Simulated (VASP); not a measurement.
# LuAs (F-43m) in VASP: settings compared

The runs below take LuAs through single point, with PBE, HSE06.

Everything below comes from runs of VASP 6.6.1. Logs are shortened: lines on timing, memory, paths and dates and some standing lists are left out, and cuts for length are marked.

### 1 The crystal as given

Symmetry: F-43m, No. 216, cubic system. Conventional cell: a = 6.311 Å, b = 6.311 Å, c = 6.311 Å, α = 90.00°, β = 90.00°, γ = 90.00°. Lu (site symmetry -43m) has 4 As at 2.73 Å as nearest neighbours. As (site symmetry -43m) is surrounded by 4 Lu at 2.73 Å.

The cell was built by a generator and needn't be a form met in nature.

### 2 Single point, PBE

INCAR reads:

```
  PREC = Accurate
  ENCUT = 520
  EDIFF = 1E-6
  ISMEAR = 0
  SIGMA = 0.01
  LREAL = False
  LASPH = True
  NELM = 100
  ALGO = Fast
  ISIF = 2
  LWAVE = False
  LCHARG = False
  GGA = PE
  NBANDS = 22
```

KPOINTS reads:

```
regular mesh
0
Gamma
  6 6 6
```

POSCAR reads:

```
LuAs
1.0
    0.0000000000      3.1553796755      3.1553796755
    3.1553796755      0.0000000000      3.1553796755
    3.1553796755      3.1553796755      0.0000000000
Lu As
1 1
Direct
    0.0000000000      0.0000000000      0.0000000000
    0.2500000000      0.2500000000      0.2500000000
```

Potentials or basis: VASP PAW PBE potentials, release 64 (Lu, As).

Run with:

```bash
$ cat potpaw_PBE.64/Lu/POTCAR potpaw_PBE.64/As/POTCAR > POTCAR
$ mpirun -np 1 vasp_std > vasp.out
```

OUTCAR:

```text
PREC = Accurate
   ENCUT = 520
   EDIFF = 1E-6
   ISMEAR = 0
   LREAL = False
   LASPH = True
   NELM = 100
   ISIF = 2
   GGA = PE

 ion  position               nearest neighbor table
   1  0.000  0.000  0.000-   2 2.73   2 2.73   2 2.73   2 2.73
   2  0.250  0.250  0.250-   1 2.73   1 2.73   1 2.73   1 2.73

  LATTYP: Found a face centered cubic cell.
 ALAT       =     6.3107593510

  Lattice vectors:

 A1 = (   0.0000000000,   3.1553796755,   3.1553796755)
 A2 = (   3.1553796755,   0.0000000000,   3.1553796755)
 A3 = (   3.1553796755,   3.1553796755,   0.0000000000)

Analysis of symmetry for initial positions (statically):
=====================================================================
 Subroutine PRICEL returns:
 Original cell was already a primitive cell.

 Routine SETGRP: Setting up the symmetry group for a
 face centered cubic supercell.

 Subroutine GETGRP returns: Found 24 space group operations
 (whereof 24 operations were pure point group operations)
 out of a pool of 48 trial point group operations.

The static configuration has the point symmetry T_d .

Analysis of symmetry for dynamics (positions and initial velocities):
=====================================================================
 Subroutine PRICEL returns:
 Original cell was already a primitive cell.

 Routine SETGRP: Setting up the symmetry group for a
 face centered cubic supercell.

 Subroutine GETGRP returns: Found 24 space group operations
 (whereof 24 operations were pure point group operations)
 out of a pool of 48 trial point group operations.

The dynamic configuration has the point symmetry T_d .

 Subroutine INISYM returns: Found 24 space group operations
 (whereof 24 operations are pure point group operations),
 and found     1 'primitive' translations

----------------------------------------------------------------------------------------

                                     Primitive cell

  volume of cell :      62.8326

  direct lattice vectors                    reciprocal lattice vectors
     0.000000000  3.155379675  3.155379675    -0.158459536  0.158459536  0.158459536
     3.155379675  0.000000000  3.155379675     0.158459536 -0.158459536  0.158459536
     3.155379675  3.155379675  0.000000000     0.158459536  0.158459536 -0.158459536

  length of vectors
     4.462380732  4.462380732  4.462380732     0.274459968  0.274459968  0.274459968

  position of ions in fractional coordinates (direct lattice)
     0.000000000  0.000000000  0.000000000
     0.250000000  0.250000000  0.250000000

  ion indices of the primitive-cell ions
   primitive index   ion index
                 1           1
                 2           2

----------------------------------------------------------------------------------------

 KPOINTS: regular mesh

Automatic generation of k-mesh.
 Grid dimensions read from file:
 generate k-points for:    6    6    6

 Generating k-lattice:

  Cartesian coordinates                     Fractional coordinates (reciprocal lattice)
    -0.026409923  0.026409923  0.026409923     0.166666667  0.000000000  0.000000000
     0.026409923 -0.026409923  0.026409923     0.000000000  0.166666667  0.000000000
     0.026409923  0.026409923 -0.026409923     0.000000000  0.000000000  0.166666667

  Length of vectors
     0.045743328  0.045743328  0.045743328

  Shift w.r.t. Gamma in fractional coordinates (k-lattice)
     0.000000000  0.000000000  0.000000000

 Subroutine IBZKPT returns following result:
 ===========================================

 Found     16 irreducible k-points:

 Following reciprocal coordinates:
            Coordinates               Weight
  0.000000  0.000000  0.000000      1.000000
  0.166667  0.000000  0.000000      8.000000
  0.333333  0.000000  0.000000      8.000000
  0.500000  0.000000  0.000000      4.000000
  0.166667  0.166667  0.000000      6.000000
  0.333333  0.166667  0.000000     24.000000
[... 8 lines left out ...]
 -0.333333  0.333333  0.166667     24.000000
 -0.333333  0.500000  0.166667     12.000000
   k-points           NKPTS =     16   k-points in BZ     NKDIM =     16   number of bands    NBANDS=     22
   number of dos      NEDOS =    301   number of ions     NIONS =      2
   total plane-waves  NPLWV =  46656
   dimension x,y,z NGX =    36 NGY =   36 NGZ =   36
   dimension x,y,z NGXF=    72 NGYF=   72 NGZF=   72
   ions per type =               1   1
   NGX,Y,Z   is equivalent  to a cutoff of  13.41, 13.41, 13.41 a.u.
   NGXF,Y,Z  is equivalent  to a cutoff of  26.82, 26.82, 26.82 a.u.
 SYSTEM =  unknown system
   PREC   = accura    normal or accurate (medium, high low for compatibility)
   ISTART =      0    job   : 0-new  1-cont  2-samecut
   ICHARG =      2    charge: 1-file 2-atom 10-const
   ISPIN  =      1    spin polarized calculation?
   LNONCOLLINEAR =      F non collinear calculations
   LSORBIT =      F    spin-orbit coupling
   LASPH  =      T    aspherical Exc in radial PAW
   ENCUT  =  520.0 eV  38.22 Ry    6.18 a.u.   8.30  8.30  8.30*2*pi/ulx,y,z
   NELM   =    100;   NELMIN=  2; NELMDL= -5     # of ELM steps
   EDIFF  = 0.1E-05   stopping-criterion for ELM
   LREAL  =      F    real-space projection
   EDIFFG = 0.1E-04   stopping-criterion for IOM
   NSW    =      0    number of steps for IOM
   IBRION =     -1    ionic relax: 0-MD 1-quasi-New 2-CG
   NFREE  =      0    steps in history (QN), initial steepest desc. (CG)
   ISIF   =      2    stress and relaxation
   ISYM   =      2    0-nonsym 1-usesym 2-fastsym
   POTIM  = 0.5000    time-step for ionic-motion
   TEBEG  =    0.0;   TEEND  =   0.0 temperature during run
   PSTRESS=    0.0 pullay stress
   NELECT =      30.0000    total number of electrons
   NUPDOWN=      -1.0000    fix difference up-down
   EMIN   =  10.00;   EMAX   =-10.00  energy-range for DOS
   EFERMI =   0.00;   METHOD = LEGACY
   ISMEAR =     0;   SIGMA  =   0.01  broadening in eV -4-tet -1-fermi 0-gaus
   EFERMI_NEDOS =   21; number of points for ismear=-14 and -15
   IALGO  =     68    algorithm
   IMIX   =      4    mixing-type and parameters
     AMIX     =   0.40;   BMIX     =  1.00
     AMIX_MAG =   1.60;   BMIX_MAG =  1.00
  volume/ion in A,a.u.               =      31.42       212.01
  Fermi-wavevector in a.u.,A,eV,Ry     =   1.279539  2.417979 22.275741  1.637221
  Thomas-Fermi vector in A             =   2.412019
   LORBIT       =      0    0 simple, 1 ext, 2 COOP (PROOUT), +10 PAW based schemes
   GGA     = PE    functional components
   LHFCALC =     F    Hartree Fock is set to
   AEXX    =    0.0000 exact exchange contribution
   IVDW    =     0    specifies the selected vdW correction
   LEPSILON=     F    determine dielectric tensor
   LRPA    =     F    only Hartree local field effects (RPA)
 non-spin polarized calculation
 RMM-DIIS sequential band-by-band and
 Gauss-broadening in eV      SIGMA  =   0.01
  energy-cutoff  :      520.00
  volume of cell :       62.83
 maximum number of plane-waves:      1711
 NGX is ok and might be reduce to    36
   NGX = 17   NGY = 17   NGZ = 17

 number of electron      29.9999999 magnetization

 Free energy of the ion-electron system (eV)
  ---------------------------------------------------
  ext. energy  EPLUGINS =         0.00000000
  ---------------------------------------------------
  free energy    TOTEN  =       -11.03607489 eV

  energy without entropy =      -11.03607489  energy(sigma->0) =      -11.03607489

 E-fermi :   0.7619     XC(G=0):  -9.0074

 val. band max:        0.6776411003   @ k =   0.5000   0.5000   0.0000
 cond. band min:       2.3119199306   @ k =   0.5000   0.5000   0.0000
 fundamental gap:      1.6342788303
 Fermi energy:         0.7619149150

 k-point     1 :       0.0000    0.0000    0.0000
  band No.  band energies     occupation
      1     -54.6823      2.00000
      2     -25.3433      2.00000
      3     -25.3433      2.00000
      4     -25.3433      2.00000
      5      -8.7577      2.00000
      6      -3.3651      2.00000
[... 14 lines left out ...]
     21       8.1998      0.00000
     22       9.5346      0.00000

 k-point     2 :       0.1667    0.0000    0.0000
  band No.  band energies     occupation
      1     -54.6821      2.00000
      2     -25.3549      2.00000
      3     -25.3450      2.00000
      4     -25.3450      2.00000
      5      -8.5922      2.00000
      6      -3.3650      2.00000
[... 14 lines left out ...]
     21       8.2542      0.00000
     22       8.5086      0.00000

 k-point     3 :       0.3333    0.0000    0.0000
  band No.  band energies     occupation
      1     -54.6817      2.00000
      2     -25.3779      2.00000
      3     -25.3484      2.00000
      4     -25.3484      2.00000
      5      -8.2389      2.00000
      6      -3.3624      2.00000
[... 14 lines left out ...]
     21       7.1181      0.00000
     22       8.7478      0.00000

 k-point     4 :       0.5000    0.0000    0.0000
  band No.  band energies     occupation
      1     -54.6815      2.00000
      2     -25.3893      2.00000
      3     -25.3501      2.00000
      4     -25.3501      2.00000
      5      -8.0494      2.00000
      6      -3.3628      2.00000
[... 14 lines left out ...]
     21       6.1929      0.00000
     22      10.4439      0.00000

 k-point     5 :       0.1667    0.1667    0.0000
  band No.  band energies     occupation
      1     -54.6820      2.00000
      2     -25.3551      2.00000
      3     -25.3474      2.00000
      4     -25.3474      2.00000
      5      -8.5365      2.00000
      6      -3.3659      2.00000
[... 14 lines left out ...]
     21       7.6023      0.00000
     22       8.5870      0.00000

 k-point     6 :       0.3333    0.1667    0.0000
  band No.  band energies     occupation
      1     -54.6817      2.00000
      2     -25.3722      2.00000
      3     -25.3514      2.00000
      4     -25.3511      2.00000
      5      -8.2428      2.00000
      6      -3.3682      2.00000
[... 14 lines left out ...]
     21       7.5505      0.00000
     22       8.8908      0.00000

 k-point     7 :       0.5000    0.1667    0.0000
  band No.  band energies     occupation
      1     -54.6815      2.00000
      2     -25.3856      2.00000
      3     -25.3564      2.00000
      4     -25.3525      2.00000
      5      -7.9914      2.00000
      6      -3.3731      2.00000
[... 14 lines left out ...]
     21       6.8092      0.00000
     22      10.2219      0.00000

 k-point     8 :      -0.3333    0.1667    0.0000
  band No.  band energies     occupation
      1     -54.6815      2.00000
      2     -25.3819      2.00000
      3     -25.3575      2.00000
      4     -25.3501      2.00000
      5      -8.0552      2.00000
      6      -3.3724      2.00000
[... 14 lines left out ...]
     21       7.1591      0.00000
     22       9.2365      0.00000

 k-point     9 :      -0.1667    0.1667    0.0000
  band No.  band energies     occupation
      1     -54.6818      2.00000
      2     -25.3665      2.00000
      3     -25.3520      2.00000
      4     -25.3464      2.00000
      5      -8.3618      2.00000
      6      -3.3673      2.00000
[... 14 lines left out ...]
     21       8.2746      0.00000
     22       8.6255      0.00000

 k-point    10 :       0.3333    0.3333    0.0000
  band No.  band energies     occupation
      1     -54.6815      2.00000
      2     -25.3784      2.00000
      3     -25.3555      2.00000
      4     -25.3555      2.00000
      5      -8.0605      2.00000
      6      -3.3705      2.00000
[... 14 lines left out ...]
     21       7.4058      0.00000
     22       9.6128      0.00000

 k-point    11 :       0.5000    0.3333    0.0000
  band No.  band energies     occupation
      1     -54.6813      2.00000
      2     -25.3852      2.00000
      3     -25.3618      2.00000
      4     -25.3572      2.00000
      5      -7.8685      2.00000
      6      -3.3801      2.00000
[... 14 lines left out ...]
     21       8.6755      0.00000
     22       9.8761      0.00000

 k-point    12 :      -0.3333    0.3333    0.0000
  band No.  band energies     occupation
      1     -54.6813      2.00000
      2     -25.3818      2.00000
      3     -25.3680      2.00000
      4     -25.3545      2.00000
      5      -7.8676      2.00000
      6      -3.3837      2.00000
[... 14 lines left out ...]
     21       8.5509      0.00000
     22       9.0408      0.00000

 k-point    13 :       0.5000    0.5000    0.0000
  band No.  band energies     occupation
      1     -54.6813      2.00000
      2     -25.3899      2.00000
      3     -25.3596      2.00000
      4     -25.3596      2.00000
      5      -7.8030      2.00000
      6      -3.3781      2.00000
[... 14 lines left out ...]
     21       9.5998      0.00000
     22      11.1725      0.00000

 k-point    14 :       0.5000    0.3333    0.1667
  band No.  band energies     occupation
      1     -54.6815      2.00000
      2     -25.3800      2.00000
      3     -25.3609      2.00000
      4     -25.3536      2.00000
      5      -7.9957      2.00000
      6      -3.3765      2.00000
[... 14 lines left out ...]
     21       7.7288      0.00000
     22       9.0965      0.00000

 k-point    15 :      -0.3333    0.3333    0.1667
  band No.  band energies     occupation
      1     -54.6813      2.00000
      2     -25.3829      2.00000
      3     -25.3654      2.00000
      4     -25.3560      2.00000
      5      -7.8676      2.00000
      6      -3.3836      2.00000
[... 14 lines left out ...]
     21       8.1755      0.00000
     22       9.8973      0.00000

 k-point    16 :      -0.3333    0.5000    0.1667
  band No.  band energies     occupation
      1     -54.6813      2.00000
      2     -25.3847      2.00000
      3     -25.3648      2.00000
      4     -25.3597      2.00000
      5      -7.8042      2.00000
      6      -3.3866      2.00000
[... 14 lines left out ...]
     21       9.6890      0.00000
     22       9.8147      0.00000

------------------------ aborting loop because EDIFF is reached ----------------------------------------

  FORCE on cell =-STRESS in cart. coord.  units (eV):
  Direction    XX          YY          ZZ          XY          YZ          ZX
  --------------------------------------------------------------------------------------
  -------------------------------------------------------------------------------------
  Total       -0.1514411     -0.1514411     -0.1514411      0.0000000      0.0000000      0.0000000
  in kB       -3.8616194     -3.8616194     -3.8616194      0.0000000      0.0000000      0.0000000
  external PRESSURE =      -3.8616194 kB  Pullay stress =       0.0000000 kB

 VOLUME and BASIS-vectors are now :
 -----------------------------------------------------------------------------
  energy-cutoff  :      520.00
  volume of cell :       62.83
      direct lattice vectors                 reciprocal lattice vectors
     0.000000000  3.155379675  3.155379675    -0.158459536  0.158459536  0.158459536
     3.155379675  0.000000000  3.155379675     0.158459536 -0.158459536  0.158459536
     3.155379675  3.155379675  0.000000000     0.158459536  0.158459536 -0.158459536

 POSITION                                       TOTAL-FORCE (eV/Angst)
 -----------------------------------------------------------------------------------
      0.00000      0.00000      0.00000        -0.000000     -0.000000     -0.000000
      1.57769      1.57769      1.57769         0.000000      0.000000      0.000000
 -----------------------------------------------------------------------------------
    total drift:                                0.000000      0.000000      0.000000

  FREE ENERGIE OF THE ION-ELECTRON SYSTEM (eV)
  ---------------------------------------------------
  free  energy   TOTEN  =       -11.0360748906 eV

  energy  without entropy=      -11.0360748906  energy(sigma->0) =      -11.03607489
```

It took 98 s on 1 thread of Intel Xeon Platinum 8375C at 2.90GHz (Ice Lake), shared host; peak memory 0.22 GiB.

Results:

```
Free energy            : -11.0361 eV
Pressure               : -0.4 GPa
Band gap on the k mesh : 1.63 eV, direct
```

Levels at points of the mesh, in eV from the valence-band top:
| k point | band 11 | band 12 | band 13 | band 14 | band 15 | band 16 | band 17 | band 18 | band 19 | band 20 |
| --- | --- | --- | --- | --- | --- | --- | --- | --- | --- | --- |
| (0.00, 0.00, 0.00) | -4.01 | -4.01 | -0.64 | -0.64 | -0.64 | 2.58 | 3.71 | 3.71 | 7.52 | 7.52 |
| (0.50, 0.00, 0.00) | -4.02 | -4.01 | -2.17 | -0.37 | -0.37 | 3.47 | 4.06 | 4.06 | 5.18 | 5.52 |
| (0.50, 0.50, 0.00) | -4.02 | -4.01 | -2.37 | 0.00 | 0.00 | 1.63 | 3.14 | 4.76 | 4.83 | 4.83 |

Caveat: spin-orbit coupling is left out, which moves the levels of the heavy elements.

[end of part 1 of 2]
